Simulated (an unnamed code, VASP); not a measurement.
Given: the input of a run of the unnamed code on HfIn4SiO6.

Contents of input.yaml:

```yaml
crystal:
  lattice:
    - [2.6605852589, -4.6073069368, 0.0043885458]
    - [2.6605852589, 4.6073069368, 0.0043885458]
    - [-1.8250570833, 0.0, 7.2530024868]
  atoms:
    - { symbol: Hf, position: [0.2048, 0.7952, 0.0] }
    - { symbol: In, position: [0.37139, 0.62861, 0.5] }
    - { symbol: In, position: [0.53812, 0.46188, 0.0] }
    - { symbol: In, position: [0.035, 0.965, 0.5] }
    - { symbol: In, position: [0.70907, 0.29093, 0.5] }
    - { symbol: Si, position: [0.87146, 0.12854, 0.0] }
    - { symbol: O, position: [0.10741, 0.06918, 0.86667] }
    - { symbol: O, position: [0.93082, 0.89259, 0.13333] }
    - { symbol: O, position: [0.83975, 0.3782, 0.86669] }
    - { symbol: O, position: [0.6218, 0.16025, 0.13331] }
    - { symbol: O, position: [0.19813, 0.46891, 0.13338] }
    - { symbol: O, position: [0.53109, 0.80187, 0.86662] }
hamiltonian:
  xc: pbe
  pseudopotentials: { kind: paw }
kpoints:
  mp_grid: { grid: [6, 6, 4] }
scf:
  occupations: { method: fermi_dirac, width: 0.05 }
output:
  forces: true
  stress: true
  eigenvalues: true
```

Potentials or basis: unnamed-code PAW.

The run is started by

```console
$ dft run input.yaml --threads 8 --pin off --max-ram 20480MiB --backend cpu --events-out ev --progress --plain --runs-dir out
```

Question: Translate it to VASP 6.6.1. Potentials there: VASP PAW PBE potentials, release 64 (Hf_pv, In_d, Si, O).

Answer: As run (the cutoff follows the program's own potentials):

INCAR

```
SYSTEM = HfIn4SiO6
ALGO = Normal
EDIFF = 1E-7
ENCUT = 520
GGA = PE
ISIF = 2
ISMEAR = -1
KPAR = 4
LASPH = .TRUE.
LCHARG = .FALSE.
LREAL = .FALSE.
LWAVE = .FALSE.
NBANDS = 63
NELM = 60
PREC = Accurate
SIGMA = 0.05
```

Contents of KPOINTS:

```
k-points
0
G
  6 6 4
  0 0 0
```

Contents of POSCAR:

```
HfIn4SiO6
1.0
    2.6605852589     -4.6073069368      0.0043885458
    2.6605852589      4.6073069368      0.0043885458
   -1.8250570833      0.0000000000      7.2530024868
Hf In Si O
1 4 1 6
Direct
    0.2048000000      0.7952000000      0.0000000000
    0.3713900000      0.6286100000      0.5000000000
    0.5381200000      0.4618800000      0.0000000000
    0.0350000000      0.9650000000      0.5000000000
    0.7090700000      0.2909300000      0.5000000000
    0.8714600000      0.1285400000      0.0000000000
    0.1074100000      0.0691800000      0.8666700000
    0.9308200000      0.8925900000      0.1333300000
    0.8397500000      0.3782000000      0.8666900000
    0.6218000000      0.1602500000      0.1333100000
    0.1981300000      0.4689100000      0.1333800000
    0.5310900000      0.8018700000      0.8666200000
```

Potentials or basis: VASP PAW PBE potentials, release 64 (Hf_pv, In_d, Si, O).

Command:

```sh
$ cat potpaw_PBE.64/Hf_pv/POTCAR potpaw_PBE.64/In_d/POTCAR potpaw_PBE.64/Si/POTCAR potpaw_PBE.64/O/POTCAR > POTCAR
$ mpirun -np 4 vasp_std > vasp.out
```

Both were run:

|  | VASP | unnamed code | unnamed code less VASP |
| --- | --- | --- | --- |
| gap on the k mesh at the Fermi level (eV) | none | none | - |
| pressure (GPa) | 8.0 | 8.4 | +0.45 |
| largest component of the traceless stress (GPa) | 2.34 | 2.43 | +0.086 |
| rms of the force components (eV/Å) | 0.266 | 0.290 | +0.0239 |

Atom by atom the forces differ by 0.059 eV/Å (rms over components). A gap of «none» marks a metal or a gap that the smearing closes. The two sets of potentials don't hold the same shells in valence.

Caveats: the pressure holds a Pulay correction of +0.5 GPa for the finite cutoff (unnamed code). Spin-orbit coupling is left out, which matters for the levels of Hf.

Cost of the runs:

|  | unnamed code | VASP |
| --- | --- | --- |
| wall time | 7.2 s | not given |
| run on | 8 threads | 4 cores (one MPI rank each) |
| processor | Arm Neoverse V2 | Intel Xeon 6975P-C (Granite Rapids) |
| launch command | `dft run input.yaml --threads 8 --pin off --max-ram 20480MiB --backend cpu --events-out ev --progress --plain --runs-dir out` | `mpirun -np 4 vasp_std > vasp.out` |

Each run was timed once on a host shared with other jobs, which can slow it. A run may also have computed things that aren't shown. The unnamed code was a development build. These times show the scale of the cost.
